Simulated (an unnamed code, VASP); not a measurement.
**Cross-check of ZrO2 between VASP and the unnamed code**

Aim: how closely do two programs agree when they are given the same cell, functional and k mesh? The structure shown is the end of the unnamed-code relaxation below.

Main program and level: unnamed code; plane waves, with VASP 6.6.1 beside it; PBEsol.

## 1. The structure

The structure is tetragonal, space group I4/mmm (No. 139). Conventional cell: a = 3.509 Å, b = 3.509 Å, c = 5.106 Å, α = 90.00°, β = 90.00°, γ = 90.00°. Nearest to Zr lie 8 O at 2.17 Å. Nearest to O lie 4 Zr at 2.17 Å. Farther neighbours and most contacts between anions are not listed.

## 2. The unnamed code: relaxation, PBEsol

The unnamed code runs on its PAW soft_1 files.

This run makes the geometry at which the two programs are then compared.

input.yaml reads:

```yaml
crystal:
  lattice:
    - [3.50931728, 0.0, 0.0]
    - [0.0, 3.50931728, 0.0]
    - [0.0, 0.0, 5.124978496]
  atoms:
    - { symbol: Zr, position: [0.0, 0.0, 0.0] }
    - { symbol: Zr, position: [0.5, 0.5, 0.5] }
    - { symbol: O, position: [0.5, 0.0, 0.25] }
    - { symbol: O, position: [0.5, 0.0, 0.75] }
    - { symbol: O, position: [0.0, 0.5, 0.75] }
    - { symbol: O, position: [0.0, 0.5, 0.25] }
kpoints:
  mp_grid: { grid: [8, 8, 6] }
scf:
  occupations: { method: fermi_dirac, width: 0.02 }
hamiltonian:
  xc: pbesol
  pseudopotentials: { kind: paw, paw: { folder: soft_1 }, xc_functional: pbe }
basis:
  ecutwfc: 600
output:
  forces: true
  stress: true
relax:
  f_tol: 0.005
  max_steps: 70
  cell: { stress_tol: 0.02, p_target: 0, fix: [a, b, alpha, beta, gamma] }
```

Command:

```bash
$ dft run input.yaml --threads 4 --pin off --max-ram 10240MiB --backend cpu --events-out ev --progress --plain --runs-dir out
```

Numbers of over 12 decimals in the logs are rounded to 6 here.

Log:

```text
Engine: dft, aarch64-unknown-linux-gnu
Pseudopotentials: kind: paw
Pseudopotential: Zr, paw, valence charge 12, recommended cutoff 420 eV (normal), soft_1/Zr.paw
Pseudopotential: O, paw, valence charge 6, recommended cutoff 420 eV (normal), soft_1/O.paw
Functional definition: PBEsol
  exchange = pbesol_x
  correlation = pbesol_c
Crystal: 6 atoms, lattice volume = 63.116 Å³
Basis set: ecut = 600 eV, 2113 PW (Γ), exchange–correlation on 60×60×90 points (8 copies of the dense FFT grid, shifted against one another)
Bands: 30, of which v1, the nominal top of the filled ones, is band 24 counted from 1 (23 counted from 0)
Symmetry: 32 space group operations
Space group: I4/mmm (ITA 139), of the structure as read, at distance tolerance 4.0e-5 Å
k-points: 60 of 384
Non-local potential: Zr, projectors of the file, l = 0: 3, l = 1: 2, l = 2: 2, l = 3: 1
Non-local potential: O, projectors of the file, l = 0: 2, l = 1: 2, l = 2: 1
PAW form: soft (Blöchl's): semilocal exchange-correlation on the pseudo side does not see the compensation charge
PAW frozen core: Zr, regenerated for the run's functional, and the local potential with it (the file was generated under x = pbe(κ = 0.804, μ = 0.219515), c = pbe(β = 0.066725))
PAW frozen core: O, regenerated for the run's functional, and the local potential with it (the file was generated under x = pbe(κ = 0.804, μ = 0.219515), c = pbe(β = 0.066725))
PAW one-centre angular grid: Zr, 590 points (default); XC on 64 Gauss nodes
PAW one-centre angular grid: O, 110 points (default); XC on 64 Gauss nodes
Initial density: superposition of atomic densities (chi_scale 0.1, normalization cell, long waves kept (reshape's long-wave potential 0.00 eV rms))
Initial wavefunctions: pseudopotential atomic-orbital guess
Functional: x = pbesol(κ = 0.804, μ = 0.123457), c = pbesol(β = 0.046)
SCF iter   1: F=—  HF=-10511.411060 eV  |F-HF|=—  |Δ(HF+E_count)|=         —  Δρ=5.60e-2  dr2=1.84e0  ethr=3.10e-3  ⟨swp⟩=6.0  Hψ=7422  notcnv=0
preconditioner: auto → Resta (q_TF=auto, 2.607 Å⁻¹)  ε∞=4.3  [insulator: Δε(μ)=3.428 eV  Ē_g=17.004 eV  σ=0.020 eV  W_gap=1.00  n_scr=20 (ndim 8)  ℏωp=31.0 eV  f_vac=0.000  D(μ)=0.00/eV (n_scr^D=0)  ε∞_Penn≈4.3]
SCF iter   2: F=—  HF=-10511.269152 eV  |F-HF|=—  |Δ(HF+E_count)|=   1.42e-1  Δρ=3.31e-2  dr2=5.12e-1  ethr=3.10e-3  ⟨swp⟩=2.9  Hψ=3335  notcnv=0  defer=78
SCF iter   3: F=—  HF=-10511.246043 eV  |F-HF|=—  |Δ(HF+E_count)|=   2.31e-2  Δρ=1.36e-2  dr2=1.43e-1  ethr=1.07e-3  ⟨swp⟩=2.1  Hψ=2680  notcnv=0  defer=117
SCF iter   4: F=—  HF=-10511.225374 eV  |F-HF|=—  |Δ(HF+E_count)|=   2.07e-2  Δρ=3.18e-3  dr2=5.16e-3  ethr=2.99e-4  ⟨swp⟩=2.0  Hψ=2885  notcnv=0  defer=117
SCF iter   5: F=—  HF=-10511.229077 eV  |F-HF|=—  |Δ(HF+E_count)|=   3.70e-3  Δρ=4.63e-4  dr2=1.19e-4  ethr=1.08e-5  ⟨swp⟩=2.0  Hψ=2629  notcnv=0  defer=117
SCF iter   6: F=—  HF=-10511.229237 eV  |F-HF|=—  |Δ(HF+E_count)|=   1.59e-4  Δρ=1.01e-4  dr2=4.07e-6  ethr=2.48e-7  ⟨swp⟩=2.0  Hψ=3036  notcnv=0  defer=117
SCF iter   7: F=—  HF=-10511.229240 eV  |F-HF|=—  |Δ(HF+E_count)|=   3.06e-6  Δρ=1.30e-5  dr2=5.30e-8  ethr=2.08e-10  ⟨swp⟩=3.7  Hψ=8249  notcnv=0
SCF iter   8: F=-10511.229240 eV  HF=-10511.229240 eV  |F-HF|=6.11e-10  |Δ(HF+E_count)|=   1.46e-7  Δρ=1.87e-6  dr2=1.11e-9  ethr=1.10e-10  ⟨swp⟩=2.0  Hψ=6436  notcnv=0
SCF 1 converged in 8 iterations: F = -10511.229240 eV  dr2 = 1.11e-9
  greatest PAW one-centre occupation: 0.996 electrons in one spin orbital (limit 2), on the Zr atom at site 1 (counted from 0), in its partial waves of l = 0
relax step   1: F+E_penalty+E_count = -10511.22923989 eV  Δ(F+E_penalty+E_count) = +0.000e0 eV  max|allowed force component| = 3.036e-18 eV/Å  Δτ_max = 0.0000 Å  P = +7.731 GPa  Ω = 63.116 Å³  fix = [a, b, alpha, beta, gamma]  reactions: a +12.676, b +12.676 GPa  (8 SCF iters, dr2 threshold 1.00e-7 eV, accepted)
[...]
relax step   2: F+E_penalty+E_count = -10511.23024680 eV  Δ(F+E_penalty+E_count) = -1.007e-3 eV  max|allowed force component| = 8.674e-19 eV/Å  Δτ_max = 0.0000 Å  P = +9.450 GPa  Ω = 62.739 Å³  energy of the carried Pulay correction = +3.782e-5 eV  fix = [a, b, alpha, beta, gamma]  reactions: a +13.501, b +13.501 GPa  (5 SCF iters, dr2 threshold 6.00e-7 eV, accepted)
[...]
relax step   3: F+E_penalty+E_count = -10511.23083546 eV  Δ(F+E_penalty+E_count) = -5.887e-4 eV  max|allowed force component| = 3.903e-18 eV/Å  Δτ_max = 0.0000 Å  P = +8.782 GPa  Ω = 62.884 Å³  energy of the carried Pulay correction = +2.325e-5 eV  fix = [a, b, alpha, beta, gamma]  reactions: a +13.179, b +13.179 GPa  (4 SCF iters, dr2 threshold 6.00e-7 eV, accepted)
[...]
relax step   4: F+E_penalty+E_count = -10511.23080971 eV  Δ(F+E_penalty+E_count) = +2.576e-5 eV  max|allowed force component| = 4.770e-18 eV/Å  Δτ_max = 0.0000 Å  P = +8.782 GPa  Ω = 62.884 Å³  fix = [a, b, alpha, beta, gamma]  reactions: a +13.179, b +13.179 GPa  stress off target by 1.12e-2 GPa on what of the cell is left free  SCF on the basis re-selected at this cell (its energy is not comparable with the rows above)  (6 SCF iters)
basis re-selected at this cell: Δ(F+E_penalty+E_count) = +2.576e-5 eV, ΔP = -0.000 GPa vs the last step (what re-selecting the basis moved, of the pressure what is left beyond the Pulay correction that the steps carried, after the strain that the cell walked since its last selection, with what the two solves' SCF thresholds leave and, on support functions, any second-order correction that the steps lacked; it is no m [...]
SCF converged after 6 iterations
Free energy (F): -10511.230810 eV
Harris-Foulkes:  -10511.230810 eV  (|F-HF|=3.64e-12)
Internal energy: -10511.230810 eV  (E = F + TS)
E sigma→0 (E₀):  -10511.230810 eV
Fermi energy:    14.440758 eV
--- Per-component energies (eV) ---
  E_band       = -91.945133
  E_kinetic    = 1316.456213
  E_local      = -2147.025492  (includes V_loc(G=0)·N_el)
  E_nonlocal   = 357.923496
  E_hartree    = 739.949734
  E_xc         = -596.253582
  E_vxc        = -735.836614  (∫ρ·V_xc dr)
  E_paw        = -6446.949816  (= ΣΔE_a)
  E_vpaw       = -363.362991  (= ΣTr[D̂ρ^β])
  E_aug_tail   = 0.000779  (compensation charges beyond the density's cutoff)
  E_ewald      = -3735.804734
  E_core_change = 0.472594  (= ΣΔE_core)
  E_smearing   = -0.000000  (= −TS)
  E_closure    = 0.000000  (closes the sum)
  Σ components = -10511.230810   (vs F -10511.230810, Δ=0.00e0)
--- Forces (eV/Å), atoms counted from 1 ---
  atom   1  Zr    -0.00000000    -0.00000000     0.00000000
  atom   2  Zr    -0.00000000     0.00000000    -0.00000000
  atom   3  O     -0.00000000     0.00000000     0.00000000
  atom   4  O      0.00000000    -0.00000000    -0.00000000
  atom   5  O     -0.00000000     0.00000000    -0.00000000
  atom   6  O      0.00000000    -0.00000000    -0.00000000
  max |Σ_I F_I| component: 3.47e-18 eV/Å
--- Stress (GPa, compression-positive) ---
       13.178885       0.000000      -0.000000
        0.000000      13.178885       0.000000
       -0.000000       0.000000      -0.011189
  P = ⅓ Tr σ = 8.7822 GPa (87.822 kbar)
--- Relaxed structure (3 steps of the walk, 3 accepted, 1 SCFs on fresh bases) ---
  F+E_penalty+E_count = -10511.23080971 eV   max|allowed force component| = 4.770e-18 eV/Å   (the final SCF, on the basis selected at the relaxed cell)
  cell:  # Å, volume = 62.8840 Å³
    - [3.50931728, 0, 0.0]
    - [0, 3.50931728, 0.0]
    - [0.0, 0.0, 5.106168]
  atoms:
    - { symbol: Zr, position: [0, 0, 0] }
    - { symbol: Zr, position: [0.5, 0.5, 0.500000] }
    - { symbol: O, position: [0.5, 0, 0.250000] }
    - { symbol: O, position: [0.5, 0, 0.750000] }
    - { symbol: O, position: [0, 0.5, 0.750000] }
    - { symbol: O, position: [0, 0.5, 0.250000] }
```

Together with a second run for the bands (not shown), it took 12 s on 4 threads of Arm Neoverse V2, shared host.

In the SCF lines HF is the Harris–Foulkes energy and dr2 the Hartree energy of the density residual, in eV; the loop may stop once dr2 is under the threshold and the program's other checks hold. Hψ counts applications of the Hamiltonian.

## 3. VASP: single point, PBEsol, pair 1

The same cell, functional, mesh and smearing now go to VASP, with its own data sets.

Lines of VASP's logs that name or quote its potential files are left out.

INCAR reads:

```
SYSTEM = ZrO2
PREC = Accurate
ENCUT = 600
EDIFF = 1E-06
NELM = 120
ISMEAR = -1
SIGMA = 0.02
LREAL = .FALSE.
ALGO = Normal
GGA = PS
NBANDS = 30
LASPH = .TRUE.
LORBIT = 11
LWAVE = .FALSE.
LCHARG = .FALSE.
ISIF = 2
GGA_COMPAT = .FALSE.
EFERMI = MIDGAP
KPAR = 2
```

POSCAR reads:

```
ZrO2
1.0
    3.5093172800      0.0000000000      0.0000000000
    0.0000000000      3.5093172800      0.0000000000
    0.0000000000      0.0000000000      5.1061683357
Zr O
2 4
Direct
    0.0000000000      0.0000000000      0.0000000000
    0.5000000000      0.5000000000      0.5000000000
    0.5000000000      0.0000000000      0.2500000000
    0.5000000000      0.0000000000      0.7500000000
    0.0000000000      0.5000000000      0.7500000000
    0.0000000000      0.5000000000      0.2500000000
```

KPOINTS reads:

```
Automatic mesh
0
Gamma
8 8 6
0 0 0
```

Potentials, in the order of the species: Zr_sv and O (PBE family, release 64).

Command:

```bash
$ mpirun -np 2 vasp_std
```

Log:

```text
[banner, memory and clock lines left out]
running    2 mpi-ranks, on    1 nodes
 distrk:  each k-point on    1 cores,    2 groups
 distr:  one band on    1 cores,    1 groups

 POSCAR found type information on POSCAR ZrO
 POSCAR found :  2 types and       6 ions
|                                                                             |
|               ----> ADVICE to this user running VASP <----                  |
|                                                                             |
|     You enforced a specific xc type in the INCAR file but a different       |
|     [... a line on the potential file left out ...]
|     I HOPE YOU KNOW WHAT YOU ARE DOING!                                     |
|                                                                             |

 LDA part: xc-table for (Slater+PW92), standard interpolation
 POSCAR, INCAR and KPOINTS ok, starting setup
 FFT: planning ... GRIDC
 FFT: planning ... GRID_SOFT
 FFT: planning ... GRID
 WAVECAR not read
 entering main loop
       N       E                     dE             d eps       ncg     rms          rms(c)
DAV:   1     0.480803935527E+03    0.48080E+03   -0.30254E+04  3600   0.185E+03
DAV:   2    -0.387541836975E+02   -0.51956E+03   -0.50057E+03  4598   0.466E+02
DAV:   3    -0.697302441848E+02   -0.30976E+02   -0.30811E+02  5294   0.109E+02
DAV:   4    -0.712471456649E+02   -0.15169E+01   -0.15152E+01  5338   0.192E+01
DAV:   5    -0.712770560613E+02   -0.29910E-01   -0.29909E-01  4688   0.241E+00    0.382E+01
DAV:   6    -0.598100079709E+02    0.11467E+02   -0.57980E+01  4172   0.482E+01    0.168E+01
DAV:   7    -0.598051592617E+02    0.48487E-02   -0.36873E+00  5262   0.111E+01    0.907E+00
DAV:   8    -0.597502930691E+02    0.54866E-01   -0.34737E-01  4286   0.444E+00    0.890E-01
DAV:   9    -0.597455201723E+02    0.47729E-02   -0.69232E-02  4478   0.142E+00    0.445E-01
DAV:  10    -0.597458348209E+02   -0.31465E-03   -0.16552E-02  4086   0.971E-01    0.255E-01
DAV:  11    -0.597457347075E+02    0.10011E-03   -0.34334E-03  4226   0.415E-01    0.169E-01
DAV:  12    -0.597456447111E+02    0.89996E-04   -0.44282E-04  4222   0.143E-01    0.163E-02
DAV:  13    -0.597456470232E+02   -0.23121E-05   -0.33780E-05  4936   0.383E-02    0.135E-02
DAV:  14    -0.597456472351E+02   -0.21193E-06   -0.76521E-07  2694   0.585E-03
   1 F= -.59745647E+02 E0= -.59745647E+02  d E =0.000000E+00
```

From OUTCAR (step 3):

```text
ion  position               nearest neighbor table
   1  0.000  0.000  0.000-   3 2.17   4 2.17   5 2.17   6 2.17   5 2.17   6 2.17   3 2.17   4 2.17
                             2 3.56   2 3.56   2 3.56   2 3.56   2 3.56   2 3.56   2 3.56   2 3.56
   2  0.500  0.500  0.500-   3 2.17   4 2.17   5 2.17   6 2.17   3 2.17   4 2.17   5 2.17   6 2.17
                             1 3.56   1 3.56   1 3.56   1 3.56   1 3.56   1 3.56   1 3.56   1 3.56
   3  0.500  0.000  0.250-   1 2.17   2 2.17   2 2.17   1 2.17
   4  0.500  0.000  0.750-   1 2.17   2 2.17   2 2.17   1 2.17
   5  0.000  0.500  0.750-   1 2.17   2 2.17   1 2.17   2 2.17
   6  0.000  0.500  0.250-   1 2.17   2 2.17   1 2.17   2 2.17

  LATTYP: Found a simple tetragonal cell.
 ALAT       =     3.5093172800
 C/A-ratio  =     1.4550318276

 Subroutine GETGRP returns: Found 16 space group operations
 (whereof 16 operations were pure point group operations)

The static configuration has the point symmetry D_4h.

 Found     60 irreducible k-points:

   k-points           NKPTS =     60   k-points in BZ     NKDIM =     60   number of bands    NBANDS=     30

   dimension x,y,z NGX =    28 NGY =   28 NGZ =   42
   dimension x,y,z NGXF=    56 NGYF=   56 NGZF=   84

   ENCUT  =  600.0 eV  44.10 Ry    6.64 a.u.   7.01  7.01 10.20*2*pi/ulx,y,z

   NELECT =      48.0000    total number of electrons

 k-points in reciprocal lattice and weights: Automatic mesh
   0.00000000  0.00000000  0.00000000       0.003
   0.12500000  0.00000000  0.00000000       0.010
   0.25000000  0.00000000  0.00000000       0.010
   0.37500000  0.00000000  0.00000000       0.010
   0.50000000  0.00000000  0.00000000       0.005
   0.12500000  0.12500000  0.00000000       0.010
   0.25000000  0.12500000  0.00000000       0.021
   0.37500000  0.12500000  0.00000000       0.021
   0.50000000  0.12500000  0.00000000       0.010
[...]
0.50000000  0.37500000  0.50000000       0.010
   0.50000000  0.50000000  0.50000000       0.003

 average (electrostatic) potential at core
       1 -74.7998       2 -74.7998       3 -66.0255       4 -66.0255       5 -66.0255
       6 -66.0255

 E-fermi :   9.3108

 k-point     1 :       0.0000    0.0000    0.0000
  band No.  band energies     occupation
    ...
     20       6.1394      2.00000
     21       6.8343      2.00000
     22       7.2087      2.00000
     23       7.2087      2.00000
     24       7.4307      2.00000
     25      10.8693      0.00000
     26      11.1847      0.00000
     27      11.4645      0.00000
     28      12.5919      0.00000
     29      13.6128      0.00000
    ...

 k-point     2 :       0.1250    0.0000    0.0000
  band No.  band energies     occupation
    ...
     20       6.2095      2.00000
     21       6.8221      2.00000
     22       6.8679      2.00000
     23       6.8702      2.00000
     24       7.3720      2.00000
     25      11.0397      0.00000
     26      11.4651      0.00000
     27      11.6235      0.00000
     28      12.5810      0.00000
     29      13.6839      0.00000
    ...

 k-point     3 :       0.2500    0.0000    0.0000
  band No.  band energies     occupation
    ...
     20       6.0049      2.00000
     21       6.1578      2.00000
     22       6.3976      2.00000
     23       6.9421      2.00000
     24       7.0981      2.00000
     25      11.3956      0.00000
     26      11.7982      0.00000
     27      11.9759      0.00000
     28      12.5631      0.00000
     29      13.9724      0.00000
    ...

  Total        5.2916634      5.2916634      0.1171093      0.0000000      0.0000000      0.0000000
  in kB      134.8225054    134.8225054      2.9837439      0.0000000      0.0000000      0.0000000
  external PRESSURE =      90.8762515 kB  Pullay stress =       0.0000000 kB

  energy-cutoff  :      600.00
  volume of cell :       62.88
      direct lattice vectors                 reciprocal lattice vectors
     3.509317280  0.000000000  0.000000000     0.284955711  0.000000000  0.000000000
     0.000000000  3.509317280  0.000000000     0.000000000  0.284955711  0.000000000
     0.000000000  0.000000000  5.106168336     0.000000000  0.000000000  0.195841565

 POSITION                                       TOTAL-FORCE (eV/Angst)
 -----------------------------------------------------------------------------------
      0.00000      0.00000      0.00000        -0.000000     -0.000000      0.000000
      1.75466      1.75466      2.55308        -0.000000      0.000000     -0.000000
      1.75466      0.00000      1.27654         0.000000     -0.000000     -0.000000
      1.75466      0.00000      3.82963         0.000000     -0.000000      0.000000
      0.00000      1.75466      3.82963         0.000000      0.000000     -0.000000
      0.00000      1.75466      1.27654        -0.000000      0.000000      0.000000
 -----------------------------------------------------------------------------------
    total drift:                                0.000000      0.000000      0.000000

  FREE ENERGIE OF THE ION-ELECTRON SYSTEM (eV)
  ---------------------------------------------------
  free  energy   TOTEN  =       -59.7456472351 eV

  energy  without entropy=      -59.7456472351  energy(sigma->0) =      -59.74564724

 total charge
# of ion       s       p       d       tot
------------------------------------------
    1        2.180   6.065   1.383   9.628
    2        2.180   6.065   1.383   9.628
    3        1.558   3.547   0.000   5.105
    4        1.558   3.547   0.000   5.105
    5        1.558   3.547   0.000   5.105
    6        1.558   3.547   0.000   5.105
--------------------------------------------------
tot         10.592  26.319   2.766  39.678

[... 3 further parts left out ...]
```

The run ends at a pressure of 9.09 GPa.

## 4. Differences

Known differences besides the potentials themselves: the unnamed code makes its cores anew for this functional, VASP keeps those of its PBE data sets; the unnamed code's pressure holds a Pulay correction, VASP's none. Total energies have different zeros and are not compared.

Compared:

```csv
quantity,unnamed code,VASP,difference
pressure (GPa),8.78,9.09,-0.31
gap on the k mesh (eV),3.127,3.117,+0.010
```

A gap on the mesh is an upper bound, since the band edges may lie between its points.

## 5. The unnamed code: relaxation, PBEsol

This run makes the geometry at which the two programs are then compared. The cell compared in this pair holds 63.90 Å³, against 62.88 Å³ for the pair before.

The structure compared here is the end of the unnamed-code relaxation.

input.yaml, as its differences from that of step 2:

```diff
@@ -2,5 +2,5 @@
   lattice:
-    - [3.50931728, 0.0, 0.0]
-    - [0.0, 3.50931728, 0.0]
-    - [0.0, 0.0, 5.124978496]
+    - [3.54512664, 0.0, 0.0]
+    - [0.0, 3.54512664, 0.0]
+    - [0.0, 0.0, 5.094593248]
   atoms:
```

Command:

```bash
$ dft run input.yaml --threads 4 --pin off --max-ram 10240MiB --backend cpu --events-out ev --progress --plain --runs-dir out
```

Log:

```text
[...]
Crystal: 6 atoms, lattice volume = 64.028 Å³
Basis set: ecut = 600 eV, 2141 PW (Γ), exchange–correlation on 60×60×90 points (8 copies of the dense FFT grid, shifted against one another)
Bands: 30, of which v1, the nominal top of the filled ones, is band 24 counted from 1 (23 counted from 0)
Symmetry: 32 space group operations
[...]
k-points: 60 of 384
[...]
cell:  # Å, volume = 63.9018 Å³
    - [3.54512664, 0.0, 0.0]
    - [0.0, 3.54512664, 0.0]
    - [0.0, 0.0, 5.084513]
  atoms:
    - { symbol: Zr, position: [0, 0, 0] }
    - { symbol: Zr, position: [0.5, 0.5, 0.500000] }
    - { symbol: O, position: [0.5, 0, 0.250000] }
    - { symbol: O, position: [0.5, 0, 0.750000] }
    - { symbol: O, position: [0, 0.5, 0.750000] }
    - { symbol: O, position: [0, 0.5, 0.250000] }
[key lines of the parts left out:]
SCF converged after 6 iterations
Free energy (F): -10511.308999 eV
Fermi energy:    14.165271 eV
P = ⅓ Tr σ = 4.2425 GPa (42.425 kbar)
```

Together with a second run for the bands (not shown), it took 13 s on 4 threads of Arm Neoverse V2, shared host.

[end of part 1 of 2]

[Lines on the potential files, build, host, timing and source positions are cut from VASP's logs without a mark.]

[Logs are printed without paths, hosts, clocks, repeated set-up lines and the standing remarks that a program may print on its own settings, such as how far it seeks lower states.]

[Hosts, paths, dates, database ids (printed as entryN), source tags and the programs' standing remarks are cut or masked in the printed files.]

[VASP runs that did not converge can be left out without a line of their own.]
